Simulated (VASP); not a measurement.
VASP runs on La₂Cu₂I (space group P-6m2) share one base input (LDA (Ceperley-Alder, Perdew-Zunger), plane waves, VASP's LDA PAW potentials (set 64)) and change the settings named in each case.

### POSCAR
```
La2Cu2I
8.676410
  0.4941490778   0.0000000000   0.0000000000
 -0.2470745389   0.4279456596   0.0000000000
  0.0000000000   0.0000000000   1.0000000000
La Cu I
2 2 1
direct
  0.3333330000   0.6666670000   0.2054600000
  0.3333330000   0.6666670000   0.7945400000
  0.6666670000   0.3333330000   0.0000000000
  0.0000000000   0.0000000000   0.0000000000
  0.0000000000   0.0000000000   0.5000000000
```

### KPOINTS
```
kpoints
0
Gamma
7 7 3
0 0 0
```

INCAR:
```
! general
SYSTEM =La2Cu2I
PREC   =Accurate
ENCUT  =300
LREAL  =.FALSE.
LASPH  =.TRUE.

! electronic loop
EDIFF  =1E-6
NELM   =100
ALGO   =Normal
LMAXMIX=6

! smearing
ISMEAR =-1
SIGMA  =0.1

! ions
ISIF   =2

! output
LWAVE  =.FALSE.
LCHARG =.FALSE.
```

POTCAR, in this order: La Cu I (LDA.64 set). Program: vasp_std.

```tsv
change	E(σ→0) (eV/atom)	pressure (GPa)	−TS (eV)
base run	-5.0784	-4.43	-0.1191
GGA = PS, POTCAR La Cu I (PBE.64 set)	-4.7912	-2.61	-0.1150
GGA_COMPAT = .FALSE., LNONCOLLINEAR = .TRUE., LSORBIT = .TRUE., MAGMOM = 0.0 0.0 0.0 0.0 0.0 0.0 0.0 0.0 0.0 0.0 0.0 0.0 0.0 0.0 0.0, program vasp_ncl	-5.2305	-4.57	-0.1191
KPOINTS 3×3×2 Γ-centred mesh	-5.0481	-4.30	-0.1850
LDAU = .TRUE., LDAUJ = 0 0 0, LDAUL = -1 2 -1, LDAUTYPE = 2, LDAUU = 0 4.0 0	-4.4847	-4.31	-0.1317
```
 Energies of different potentials or functionals have different zeros. At this cut-off the stress carries a Pulay error, which pulls relaxed volumes low.

The structure comes from a computed database's La2Cu2I entry (P-6m2); how it stands against other phases isn't given here. The cell was not relaxed at this level, and it may have been scaled. The electron count is odd and the run is not spin-polarised, which forces a metal.
